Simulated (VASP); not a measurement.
# Si in VASP: further runs, part 2 of 2

VASP 6.6.1. Earlier steps stand in the parts before.

**5. Relaxation of cell and atoms, PBE**

The input, INCAR:

```
SYSTEM = Si
PREC = Accurate
ENCUT = 600
EDIFF = 1E-6
ISMEAR = 0
SIGMA = 0.1
LREAL = .FALSE.
LASPH = .TRUE.
NELM = 80
ALGO = Normal
ISIF = 3
LWAVE = .FALSE.
LCHARG = .FALSE.
GGA = PE
IBRION = 2
NSW = 100
EDIFFG = -0.01
```

The input, KPOINTS:

```
regular mesh
0
G
  22 22 22
  0 0 0
```

The input, POSCAR:

```
Si
1.0
    2.5349607538      0.0000000000      0.0000000000
    0.0000000000      2.5349607538      0.0000000000
    0.0000000000      0.0000000000      2.5349607538
Si
1
Direct
    0.5000000000      0.5000000000      0.5000000000
```

Potentials or basis: VASP PAW PBE potentials, release 64 (Si).

Run with:

```bash
$ cat potpaw_PBE.64/Si/POTCAR > POTCAR
$ mpirun -np 1 vasp_std > vasp.out
```

OUTCAR:

```text
SYSTEM = Si
   PREC = Accurate
   ENCUT = 600
   EDIFF = 1E-6
   ISMEAR = 0
   LREAL = .FALSE.
   LASPH = .TRUE.
   NELM = 80
   ISIF = 3
   GGA = PE
   IBRION = 2
   NSW = 100
   EDIFFG = -0.01

 ion  position               nearest neighbor table
   1  0.500  0.500  0.500-

  LATTYP: Found a simple cubic cell.
 ALAT       =     2.5349607538

  Lattice vectors:

 A1 = (   2.5349607538,   0.0000000000,   0.0000000000)
 A2 = (   0.0000000000,   2.5349607538,   0.0000000000)
 A3 = (   0.0000000000,   0.0000000000,   2.5349607538)

Analysis of symmetry for initial positions (statically):
=====================================================================
 Subroutine PRICEL returns:
 Original cell was already a primitive cell.

 Routine SETGRP: Setting up the symmetry group for a
 simple cubic supercell.

 Subroutine GETGRP returns: Found 48 space group operations
 (whereof 48 operations were pure point group operations)
 out of a pool of 48 trial point group operations.

[... 162 lines left out ...]

------------------------ aborting loop because EDIFF is reached ----------------------------------------

  FORCE on cell =-STRESS in cart. coord.  units (eV):
  Direction    XX          YY          ZZ          XY          YZ          ZX
  --------------------------------------------------------------------------------------
  -------------------------------------------------------------------------------------
  Total       -0.0352818     -0.0352818     -0.0352818      0.0000000      0.0000000      0.0000000
  in kB       -3.4701453     -3.4701453     -3.4701453      0.0000000      0.0000000      0.0000000
  external PRESSURE =      -3.4701453 kB  Pullay stress =       0.0000000 kB
[... 57 lines left out ...]
--------------------------------------- Ionic step        3  -------------------------------------------

 number of electron       4.0000000 magnetization

 Free energy of the ion-electron system (eV)
  ---------------------------------------------------
  ext. energy  EPLUGINS =         0.00000000
  ---------------------------------------------------
  free energy    TOTEN  =        -5.07344554 eV

  energy without entropy =       -5.07121844  energy(sigma->0) =       -5.07233199

 E-fermi :   8.2803     XC(G=0): -10.6067

 val. band max:        8.2741839915   @ k =   0.5000   0.3636   0.0000
 cond. band min:       8.2881580482   @ k =   0.2273   0.0909   0.0000
 fundamental gap:      0.0139740567
 Fermi energy:         8.2803413835

 k-point     1 :       0.0000    0.0000    0.0000
  band No.  band energies     occupation
      1      -4.9351      2.00000
      2      15.6801      0.00000
      3      15.6801      0.00000
      4      15.9071      0.00000
      5      15.9071      0.00000
      6      15.9071      0.00000
[... 199 lines left out ...]
 k-point    24 :       0.0909    0.0909    0.0000
  band No.  band energies     occupation
      1      -4.5691      2.00000
      2      12.3596      0.00000
      3      13.4500      0.00000
      4      16.2098      0.00000
      5      17.6453      0.00000
      6      19.8684      0.00000

 [... further k-points ...]
[... 5 lines left out ...]
  --------------------------------------------------------------------------------------
  -------------------------------------------------------------------------------------
  Total        0.0000698      0.0000698      0.0000698     -0.0000000     -0.0000000      0.0000000
  in kB        0.0068845      0.0068845      0.0068845     -0.0000000     -0.0000000      0.0000000
  external PRESSURE =       0.0068845 kB  Pullay stress =       0.0000000 kB
[... 16 lines left out ...]
  FREE ENERGIE OF THE ION-ELECTRON SYSTEM (eV)
  ---------------------------------------------------
  free  energy   TOTEN  =        -5.0734455437 eV

  energy  without entropy=       -5.0712184436  energy(sigma->0) =       -5.07233199

 reached required accuracy - stopping structural energy minimisation
```

OSZICAR:

```text
N       E                     dE             d eps       ncg     rms          rms(c)
DAV:   1     0.116913253385E+01    0.11691E+01   -0.19457E+03  4452   0.607E+02
DAV:   2    -0.501468274259E+01   -0.61838E+01   -0.59170E+01  6300   0.514E+01
DAV:   3    -0.507153586995E+01   -0.56853E-01   -0.56463E-01  5490   0.584E+00
[... 14 lines left out ...]
       N       E                     dE             d eps       ncg     rms          rms(c)
DAV:   1    -0.507345193862E+01   -0.20009E-04   -0.27582E-04  5322   0.923E-02    0.130E-02
DAV:   2    -0.507344808002E+01    0.38586E-05   -0.20533E-06  4902   0.134E-02    0.743E-03
DAV:   3    -0.507344555639E+01    0.25236E-05   -0.27388E-06  4932   0.918E-03    0.326E-03
DAV:   4    -0.507344554375E+01    0.12645E-07   -0.12173E-08  2370   0.116E-03
   3 F= -.50734455E+01 E0= -.50723320E+01  d E =-.628553E-04
```

Wall time 38 s (1 thread of Intel Xeon Platinum 8488C (Sapphire Rapids), shared host); peak memory 0.15 GiB.

What came out:

* Free energy: -5.0734 eV
* Relaxed volume: 16.23 Å³/atom
* Relaxed cell: a = 2.532 Å, b = 2.532 Å, c = 2.532 Å, α = 90.00°, β = 90.00°, γ = 90.00°
* Space group after relaxing (to 0.05 Å): Pm-3m (No. 221)
* Energy gained by relaxing: 0.1 meV/atom
* Ionic steps: 3
* Pressure after relaxing: 0.0 GPa
* Band gap on the k mesh: zero (band 2 reaches 15.68 eV, above the bottom of band 3 at 5.37 eV)

Final structure:
```cif
data_structure
_symmetry_space_group_name_H-M 'P 1'
_symmetry_Int_Tables_number 1
_cell_length_a 2.5320
_cell_length_b 2.5320
_cell_length_c 2.5320
_cell_angle_alpha 90.000
_cell_angle_beta 90.000
_cell_angle_gamma 90.000
_cell_volume 16.23
loop_
_atom_site_label
_atom_site_type_symbol
_atom_site_fract_x
_atom_site_fract_y
_atom_site_fract_z
_atom_site_occupancy
Si1 Si 0.50000 0.50000 0.50000 1
```

**6. The runs side by side**

| task | cell | k mesh | cutoff (eV) | smearing | gap on the mesh (eV) | pressure (GPa) |
| --- | --- | --- | --- | --- | --- | --- |
| single point | a = 3.583 Å, angles 119.9, 119.9, 90.2°, 2 atoms | 6 × 6 × 6 | 520 | gaussian 0.1 eV | none | 0.0 |
| single point | a = 5.065 Å, 8 atoms | 4 × 4 × 4 | 520 | gaussian 0.2 eV | none | 0.2 |
| single point | a = 2.532 Å, 1 atom | 22 × 22 × 22 | 520 | gaussian 0.1 eV | none | 0.0 |
| relaxation of cell and atoms | relaxed from a = 2.535 Å, 1 atom | 22 × 22 × 22 | 600 | gaussian 0.1 eV | none | 0.0 |

Alike in all rows: level PBE; potentials or basis VASP PAW PBE potentials, release 64 (Si); no spin polarisation.

Caveats: some runs use coarse meshes.

Absolute energies hang on the potentials; compare differences alone.
